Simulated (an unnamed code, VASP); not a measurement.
# SiS2 (1T-SiS2 monolayer) in two plane-wave programs, part 2 of 2

Wanted: the spread between two codes on one cell, functional and k mesh. Of the first pair: The structure shown is the start of the unnamed-code relaxation below; VASP solves that cell, so the two are compared at the walk's first step.

VASP 6.6.1 and the unnamed code.

So far: Starting point; the unnamed code: relaxation, PBE with D3(BJ); VASP: single point, PBE with D3(BJ), start cell, pair 1.

### 3. VASP: single point, PBE with D3(BJ), start cell, pair 1 (continued)

Level of this step: PBE with D3(BJ); plane waves and PAW (S, Si) (VASP).

Numbers of over 12 decimals in the logs are rounded to 6 here.

OUTCAR, selected parts (step 3):

```text
ion  position               nearest neighbor table
   1  0.667  0.333  0.474-   3 2.10   3 2.10   3 2.10   2 2.61   2 2.61   2 2.61
   2  0.333  0.667  0.526-   3 2.10   3 2.10   3 2.10   1 2.61   1 2.61   1 2.61
   3  0.000  0.000  0.500-   1 2.10   2 2.10   1 2.10   2 2.10   1 2.10   2 2.10

  LATTYP: Found a hexagonal cell.
 ALAT       =     3.3000000000
 C/A-ratio  =    10.4814709091

 Subroutine GETGRP returns: Found 12 space group operations
 (whereof 12 operations were pure point group operations)

The static configuration has the point symmetry D_3d.

 Found     19 irreducible k-points:

   k-points           NKPTS =     19   k-points in BZ     NKDIM =     19   number of bands    NBANDS=     14

   dimension x,y,z NGX =    24 NGY =   24 NGZ =  240
   dimension x,y,z NGXF=    48 NGYF=   48 NGZF=  480

   ENCUT  =  400.0 eV  29.40 Ry    5.42 a.u.   5.38  5.38 56.41*2*pi/ulx,y,z

   NELECT =      16.0000    total number of electrons

 k-points in reciprocal lattice and weights: Automatic mesh
   0.00000000  0.00000000  0.00000000       0.007
   0.08333333  0.00000000  0.00000000       0.042
   0.16666667  0.00000000  0.00000000       0.042
   0.25000000  0.00000000  0.00000000       0.042
   0.33333333  0.00000000  0.00000000       0.042
   0.41666667  0.00000000  0.00000000       0.042
   0.50000000  0.00000000  0.00000000       0.021
   0.08333333  0.08333333  0.00000000       0.042
   0.16666667  0.08333333  0.00000000       0.083
[...]
0.33333333  0.25000000  0.00000000       0.083
   0.33333333  0.33333333  0.00000000       0.014

 dipolmoment           0.000000      0.000000     -0.000000 electrons x Angstroem

 average (electrostatic) potential at core
       1 -95.2757       2 -95.2757       3 -93.4827

 E-fermi :  -2.8848

 k-point     1 :       0.0000    0.0000    0.0000
  band No.  band energies     occupation
    ...
      4      -7.3757      2.00000
      5      -7.3757      2.00000
      6      -6.7069      2.00000
      7      -6.7069      2.00000
      8      -4.3120      2.00000
      9      -0.8992      0.00000
     10      -0.7307      0.00000
     11       0.8974      0.00000
     12       0.8974      0.00000
     13       1.3446      0.00000
    ...

 k-point     2 :       0.0833    0.0000    0.0000
  band No.  band energies     occupation
    ...
      4      -8.4151      2.00000
      5      -7.9870      2.00000
      6      -6.6835      2.00000
      7      -6.1187      2.00000
      8      -3.9672      2.00000
      9      -0.6085      0.00000
     10      -0.2836      0.00000
     11       0.5384      0.00000
     12       0.8245      0.00000
     13       1.5107      0.00000
    ...

 k-point     3 :       0.1667    0.0000    0.0000
  band No.  band energies     occupation
    ...
      4      -8.7564      2.00000
      5      -8.5183      2.00000
      6      -7.1385      2.00000
      7      -5.4797      2.00000
      8      -3.7616      2.00000
      9      -0.7280      0.00000
     10       0.2152      0.00000
     11       0.9871      0.00000
     12       1.3987      0.00000
     13       1.7806      0.00000
    ...

 Edisp (eV)   -0.81488

  Total      12.64505    12.64506    11.33172    -0.00000     0.00000    -0.00000
  in kB      62.10643    62.10644    55.65596    -0.00000     0.00000    -0.00000
  external pressure =       59.96 kB  Pullay stress =        0.00 kB

  energy-cutoff  :      400.00
  volume of cell :      326.21
      direct lattice vectors                 reciprocal lattice vectors
     3.300000000  0.000000000  0.000000000     0.303030303  0.174954617  0.000000000
    -1.650000000  2.857884000  0.000000000     0.000000000  0.349909234  0.000000000
     0.000000000  0.000000000 34.588854000     0.000000000  0.000000000  0.028911047

 POSITION                                       TOTAL-FORCE (eV/Angst)
 -----------------------------------------------------------------------------------
      1.65000      0.95263     16.40000        -0.000000      0.000000     -6.350330
     -0.00000      1.90526     18.18885         0.000000     -0.000000      6.350330
      0.00000      0.00000     17.29443         0.000000      0.000000      0.000000
 -----------------------------------------------------------------------------------
    total drift:                               -0.000000     -0.000000     -0.000000

  FREE ENERGIE OF THE ION-ELECTRON SYSTEM (eV)
  ---------------------------------------------------
  free  energy   TOTEN  =       -13.2399820554 eV

  energy  without entropy=      -13.2399820443  energy(sigma->0) =      -13.23998205

 vacuum level on the upper side and lower side of the slab         1.874         1.874

 total charge
# of ion       s       p       d       tot
------------------------------------------
    1        1.350   2.566   0.000   3.916
    2        1.350   2.566   0.000   3.916
    3        0.682   0.993   0.000   1.675
--------------------------------------------------
tot          3.382   6.124   0.000   9.506

[... 3 further parts left out ...]
```

### 4. Comparison

Known differences besides the potentials themselves: the unnamed code cuts the interaction across the vacuum, VASP repeats the sheet with a dipole correction (LDIPOL); the cutoff is 420 eV in the unnamed code and 400 eV in VASP. Total energies have different zeros and are not compared.

Forces (eV/Å; atoms numbered as in POSCAR):

```
atom       unnamed x, y, z          VASP x, y, z
  S1  0.000, 0.000, -6.386  0.000, 0.000, -6.350
  S2   0.000, 0.000, 6.386   0.000, 0.000, 6.350
 Si3   0.000, 0.000, 0.000   0.000, 0.000, 0.000
```

The forces differ by 17 meV/Å r.m.s., which is 0.6 % of the r.m.s. force of 2.994 eV/Å (both taken over all components). Where the cell holds vacuum, a pressure given here is an average over it and none of the material.

### 5. The unnamed code: relaxation, PBE with D3(BJ)

This run makes the geometry at which the two programs are then compared.

The structure compared here is the end of the unnamed-code relaxation.

This is the run of step 2 again, met here at its other cell.

### 6. VASP: single point, PBE with D3(BJ), relaxed cell, pair 2

The same cell, functional, mesh and smearing now go to VASP, with its own data sets.

INCAR reads:

```
SYSTEM = SiS2
PREC = Accurate
ENCUT = 400
EDIFF = 1E-06
NELM = 120
ISMEAR = -1
SIGMA = 0.05
LREAL = .FALSE.
ALGO = Normal
GGA = PE
IVDW = 12
NBANDS = 14
LORBIT = 11
LWAVE = .FALSE.
LCHARG = .FALSE.
ISIF = 2
LDIPOL = .TRUE.
IDIPOL = 3
DIPOL = 0.5 0.5 0.5
LVHAR = .TRUE.
LASPH = .TRUE.
GGA_COMPAT = .FALSE.
EFERMI = MIDGAP
NELMDL = -8
```

POSCAR reads:

```
SiS2
1.0
    3.2720083720      0.0000000000      0.0000000000
   -1.6360041860      2.8336423715      0.0000000000
    0.0000000000      0.0000000000     34.5888543835
S Si
2 1
Direct
    0.6666666667      0.3333333333      0.4616915508
    0.3333333333      0.6666666667      0.5383084492
    0.0000000000      0.0000000000      0.5000000000
```

KPOINTS reads:

```
Automatic mesh
0
Gamma
12 12 1
0 0 0
```

The projector-augmented-wave data sets are S and Si (PBE family, release 64).

Launch:

```bash
> mpirun -np 1 vasp_std
```

The log of the run:

```text
[... set-up lines as in an earlier step ...]
 entering main loop
       N       E                     dE             d eps       ncg     rms          rms(c)
DAV:   1     0.125943316122E+03    0.12594E+03   -0.41240E+03   532   0.629E+02
DAV:   2     0.655222091119E+00   -0.12529E+03   -0.11306E+03   956   0.133E+02
DAV:   3    -0.151167464817E+02   -0.15772E+02   -0.15488E+02   746   0.644E+01
DAV:   4    -0.155875694963E+02   -0.47082E+00   -0.46830E+00   708   0.133E+01
[...]
DAV:  23    -0.153144367950E+02   -0.22146E-05   -0.42759E-08   572   0.657E-04    0.623E-04
DAV:  24    -0.153144379324E+02   -0.11374E-05   -0.22974E-08   506   0.464E-04    0.128E-04
DAV:  25    -0.153144381407E+02   -0.20828E-06   -0.37696E-09   554   0.221E-04
   1 F= -.16084691E+02 E0= -.16084690E+02  d E =-.101231E-06
```

Hardware: 1 MPI rank of Intel Xeon Platinum 8488C (Sapphire Rapids), shared host.

From OUTCAR (step 6):

```text
 Edisp (eV)   -0.77025

  Total      -0.08820    -0.08820    -0.07320    -0.00000     0.00000     0.00000
  in kB      -0.44061    -0.44061    -0.36571    -0.00000     0.00000     0.00000
  external pressure =       -0.42 kB  Pullay stress =        0.00 kB

 POSITION                                       TOTAL-FORCE (eV/Angst)
 -----------------------------------------------------------------------------------
      1.63600      0.94455     15.96938         0.000000     -0.000000      0.020336
     -0.00000      1.88909     18.61947         0.000000      0.000000     -0.020336
      0.00000      0.00000     17.29443        -0.000000      0.000000      0.000000
 -----------------------------------------------------------------------------------
    total drift:                                0.000000      0.000000      0.000000

  FREE ENERGIE OF THE ION-ELECTRON SYSTEM (eV)
  ---------------------------------------------------
  free  energy   TOTEN  =       -16.0846905496 eV

  energy  without entropy=      -16.0846904484  energy(sigma->0) =      -16.08469050

[... 1 part as in an earlier step ...]

[... 2 further parts left out ...]
[key lines of the parts left out:]
E-fermi :  -3.7106
```

### 7. Side by side

Both answers:

```
              quantity  unnamed  VASP  difference
gap on the k mesh (eV)   1.393  1.392      +0.001
```

The largest component of a force difference here is 20 meV/Å. A gap on the mesh is an upper bound, since the band edges may lie between its points. Where the cell holds vacuum, a pressure given here is an average over it and none of the material.

### 8. Results

```
r.m.s. force difference (single point, PBE with D3(BJ), start cell, pair 1)           : 0.57 % of the r.m.s. force
difference in gap on the k mesh (single point, PBE with D3(BJ), relaxed cell, pair 2) : 0.0012 eV
r.m.s. force difference (single point, PBE with D3(BJ), relaxed cell, pair 2)         : 9.3 meV/Å
```

What this shows: The r.m.s. force difference is 9.3 meV/Å (single point, PBE with D3(BJ), relaxed cell, pair 2), within the 12 meV/Å picked in this series as the mark of a large difference. Such differences can come from data sets, numerical settings and the points named under the comparisons, not from the functional's error against experiment.

[Lines on the potential files, build, host, timing and source positions are cut from VASP's logs without a mark.]

[Logs are printed without paths, hosts, clocks, repeated set-up lines and the standing remarks that a program may print on its own settings, such as how far it seeks lower states.]

[Hosts, paths, dates, database ids (printed as entryN), source tags and the programs' standing remarks are cut or masked in the printed files.]

[VASP runs that did not converge can be left out without a line of their own.]
